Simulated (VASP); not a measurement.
Level of theory: PBE GGA, VASP's PBE PAW potentials (set 64) (plane waves; VASP).

A VASP calculation is set up with these files.

### POSCAR
```
SiC
1.0
  1.5407338251  -2.6686290204   0.0000000000
  1.5407338251   2.6686290204   0.0000000000
  0.0000000000   0.0000000000   5.0573392725
Si C
2 2
Cartesian
  1.5407338251  -0.8895447859   2.5266205678
  1.5407338251   0.8895447859   5.0552902040
  1.5407338251  -0.8895447859   4.4272209319
  1.5407338251   0.8895447859   1.8985512957
```

File KPOINTS:
```
Automatic mesh
0
Gamma
8 8 4
0 0 0
```

INCAR:
```
# general
SYSTEM  = SiC
PREC    = Accurate
ENCUT   = 600
LREAL   = .False.
LASPH   = .True.

# electronic loop
EDIFF   = 1E-7
NELM    = 100
ALGO    = Normal

# smearing
ISMEAR  = 0
SIGMA   = 0.05

# functional
GGA     = PE

# ions
IBRION  = 2
NSW     = 40
ISIF    = 3
EDIFFG  = -0.01
PSTRESS = 20

# output
LWAVE   = .False.
LCHARG  = .False.
```

POTCAR, in this order: Si C (PBE.64 set). Program: vasp_std.

### Question
Predict the energy per atom (σ→0), without the pressure–volume term.

### Answer

The energy per atom (σ→0) is -7.527 eV/atom.

OSZICAR:
```
...
DAV:   8    -0.301099698198E+02    0.15579E-01   -0.47636E-02   824   0.164E+00    0.541E-01
DAV:   9    -0.301092815997E+02    0.68822E-03   -0.64078E-03   876   0.618E-01    0.131E-01
DAV:  10    -0.301095465360E+02   -0.26494E-03   -0.75148E-04   852   0.196E-01    0.550E-02
DAV:  11    -0.301095587573E+02   -0.12221E-04   -0.12207E-04   836   0.855E-02    0.124E-02
DAV:  12    -0.301095599762E+02   -0.12189E-05   -0.43149E-06   872   0.171E-02    0.299E-03
DAV:  13    -0.301095604072E+02   -0.43099E-06   -0.21832E-07   736   0.401E-03    0.174E-03
DAV:  14    -0.301095604702E+02   -0.63045E-07   -0.20292E-08   488   0.130E-03
   1 F= -.29590417E+02 E0= -.29590417E+02  d E =-.295904E+02
```

The compound is SiC in the wurtzite structure, the rare 2H polytype. It was relaxed first under an external pressure of 2 GPa. With PSTRESS set, F and E0 in the last line of OSZICAR include the pressure–volume term, so they are enthalpies; the energy itself is that of the last DAV line.
